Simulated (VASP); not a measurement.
Computed with PBEsol GGA, VASP's PBE PAW potentials (set 64) (plane waves; VASP).

Input for VASP

POSCAR:
```
As
1.0
  3.0778295091  -1.7710734756  -0.1201575193
  3.0778295091   1.7710734756  -0.1201575193
  2.1731297975   0.0000000000   2.8109887769
As
2
Direct
  0.2498264961   0.2498264961   0.2498264975
  0.7501735039   0.7501735039   0.7501735025
```

**KPOINTS**
```
Automatic
0
Gamma
  13 13 13
0 0 0
```

INCAR:
```
! general
SYSTEM   =  As
PREC     =  Accurate
ENCUT    =  500
LREAL    =  .FALSE.
LASPH    =  .TRUE.

! electronic loop
EDIFF    =  1E-6
NELM     =  100
ALGO     =  Normal
LMAXMIX  =  4

! smearing
ISMEAR   =  1
SIGMA    =  0.1

! functional
GGA      =  PS

! ions
IBRION   =  2
NSW      =  40
ISIF     =  3
EDIFFG   =  -0.02
PSTRESS  =  450

! output
LWAVE    =  .FALSE.
LCHARG   =  .FALSE.
```

POTCAR, in this order: As (PBE.64 set). Program: vasp_std.

Energy and stress use the plane-wave basis of the starting cell.

Q: Predict the energy per atom (σ→0), volume per atom, band gap (on the k-mesh).

A: 
```
Item                                                         Value
------------------------  ----------------------------------------
energy per atom (σ→0)                               -4.525 eV/atom
band gap (on the k-mesh)  none (metal, semimetal or under 0.01 eV)
volume per atom                                     14.85 Å^3/atom
```

OSZICAR:
```
...
DAV:   7    -0.907544191084E+01    0.34332E-06   -0.25589E-07  2334   0.590E-03
   3 F= -.70708757E+00 E0= -.70694949E+00  d E =-.912922E-01
       N       E                     dE             d eps       ncg     rms          rms(c)
DAV:   1    -0.905022567185E+01    0.25217E-01   -0.34611E-03  4384   0.375E-01    0.672E-02
DAV:   2    -0.905015553258E+01    0.70139E-04   -0.48146E-05  4316   0.595E-02    0.371E-02
DAV:   3    -0.905012362231E+01    0.31910E-04   -0.64152E-05  4474   0.497E-02    0.750E-03
DAV:   4    -0.905012361436E+01    0.79420E-08   -0.20689E-07  2319   0.495E-03
   4 F= -.70739247E+00 E0= -.70725815E+00  d E =-.915971E-01
```

This is arsenic, set up in the A7 structure. At this pressure the A7 distortion has all but vanished: the internal coordinate is close to 1/4 and the rhombohedral angle close to 60°, so the result is practically simple cubic. F and E0 on the ionic lines of OSZICAR include the pressure–volume term; the energy in the table doesn't. This run relaxes it under an external pressure of 45 GPa. Symmetry was kept, so distortions that lower it aren't found.
